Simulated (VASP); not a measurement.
A 71-atom supercell of AlN (wurtzite) holds Al vacancy in charge state -1. It is relaxed twice: without spin polarisation (0 μB, with partly filled levels smeared, so that no open-shell singlet can form), and spin-polarised with the total moment held at 2 μB. Level of theory: PBE GGA, VASP's PBE PAW potentials (set 64) (plane waves; VASP). Run with PREC = Normal, LREAL = Auto, ISYM = 0, NELECT = 286.0, EDIFF = 1E-5, 400 eV cut-off, 1×1×1 Γ-centred mesh, Gaussian smearing of 0.050 eV, potentials Al N.

The cell is charged, with a uniform compensating background. The supercell is sampled at Γ alone, which is coarse: total energies, pressure and levels can be off, energies of defects by several tenths of an eV.

### Question
Which spin state lies lower, and by how much?

### Answer
The state with 2 μB lies lower, by 0.50 eV.

The cell is a supercell with a defect, built from AlN (wurtzite).
